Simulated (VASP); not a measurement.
Calculation: PBE GGA, VASP's PBE PAW potentials (set 64) (plane waves; VASP).

The input files of a VASP run:

File KPOINTS:
```
Automatic mesh
0
Gamma
1 1 1
0 0 0
```

### INCAR
```
# general
SYSTEM =AsSi63
PREC   =Normal
ENCUT  =400
LREAL  =Auto
LASPH  =.TRUE.
ISYM   =0
NELECT =255.0

# electronic loop
EDIFF  =1E-5
NELM   =100   # most electronic steps
NELMIN =4
ALGO   =Fast
LMAXMIX=4   # l cut-off of mixed one-centre charges

# smearing
ISMEAR =0   # Gaussian
SIGMA  =0.05

# functional
GGA    =PE

# spin
ISPIN  =2
MAGMOM =64*0.0156
NUPDOWN=1

# ions
IBRION =2
NSW    =60
ISIF   =2   # forces and stress, cell fixed
EDIFFG =-0.03   # ionic stop

# output
LWAVE  =.TRUE.
LCHARG =.FALSE.
LORBIT =10
```

**POSCAR**
```
AsSi63
1
   10.9370747000     0.0000000000     0.0000000000
    0.0000000000    10.9370747000     0.0000000000
   -0.0000000000    -0.0000000000    10.9370747000
Si As
63 1
Direct
  0.5000000000   0.0000000000   0.0000000000
  0.6250000000   0.1250000000   0.1250000000
  0.7500000000   0.2500000000   0.0000000000
  0.8750000000   0.3750000000   0.1250000000
  0.7500000000   0.0000000000   0.2500000000
  0.8750000000   0.1250000000   0.3750000000
  0.0000000000   0.0000000000   0.0000000000
  0.1250000000   0.1250000000   0.1250000000
  0.2500000000   0.2500000000   0.0000000000
  0.3750000000   0.3750000000   0.1250000000
  0.5000000000   0.5000000000   0.0000000000
  0.6250000000   0.6250000000   0.1250000000
  0.7500000000   0.7500000000   0.0000000000
  0.8750000000   0.8750000000   0.1250000000
  0.2500000000   0.0000000000   0.2500000000
  0.3750000000   0.1250000000   0.3750000000
  0.5000000000   0.2500000000   0.2500000000
  0.6254290000   0.3793020000   0.3786580000
  0.7500000000   0.5000000000   0.2500000000
  0.8750000000   0.6250000000   0.3750000000
  0.5000000000   0.0000000000   0.5000000000
  0.6250000000   0.1250000000   0.6250000000
  0.7500000000   0.2500000000   0.5000000000
  0.8750000000   0.3750000000   0.6250000000
  0.7500000000   0.0000000000   0.7500000000
  0.8750000000   0.1250000000   0.8750000000
  0.0000000000   0.5000000000   0.0000000000
  0.1250000000   0.6250000000   0.1250000000
  0.2500000000   0.7500000000   0.0000000000
  0.3750000000   0.8750000000   0.1250000000
  0.0000000000   0.2500000000   0.2500000000
  0.1250000000   0.3750000000   0.3750000000
  0.2500000000   0.5000000000   0.2500000000
  0.3759740000   0.6267570000   0.3753710000
  0.5000000000   0.7500000000   0.2500000000
  0.6250000000   0.8750000000   0.3750000000
  0.0000000000   0.0000000000   0.5000000000
  0.1250000000   0.1250000000   0.6250000000
  0.2500000000   0.2500000000   0.5000000000
  0.3761170000   0.3793120000   0.6265250000
  0.6228090000   0.6212300000   0.6266010000
  0.7500000000   0.7500000000   0.5000000000
  0.8750000000   0.8750000000   0.6250000000
  0.2500000000   0.0000000000   0.7500000000
  0.3750000000   0.1250000000   0.8750000000
  0.5000000000   0.2500000000   0.7500000000
  0.6250000000   0.3750000000   0.8750000000
  0.7500000000   0.5000000000   0.7500000000
  0.8750000000   0.6250000000   0.8750000000
  0.0000000000   0.7500000000   0.2500000000
  0.1250000000   0.8750000000   0.3750000000
  0.0000000000   0.5000000000   0.5000000000
  0.1250000000   0.6250000000   0.6250000000
  0.2500000000   0.7500000000   0.5000000000
  0.3750000000   0.8750000000   0.6250000000
  0.0000000000   0.2500000000   0.7500000000
  0.1250000000   0.3750000000   0.8750000000
  0.2500000000   0.5000000000   0.7500000000
  0.3750000000   0.6250000000   0.8750000000
  0.5000000000   0.7500000000   0.7500000000
  0.6250000000   0.8750000000   0.8750000000
  0.0000000000   0.7500000000   0.7500000000
  0.1250000000   0.8750000000   0.8750000000
  0.4995110000   0.4974630000   0.5035510000
```

POTCAR, in this order: Si As (PBE.64 set). Program: vasp_gam.

**Question.** What will the output report for the largest plane-wave count, FFT grid (NGX, NGY, NGZ)?

**Answer.** 
```yaml
largest_plane_wave_count: 11924
FFT grid (NGX, NGY, NGZ): 54 × 54 × 54
```

The cell is a supercell with a defect, built from Si (diamond): As_Si, charge +2.
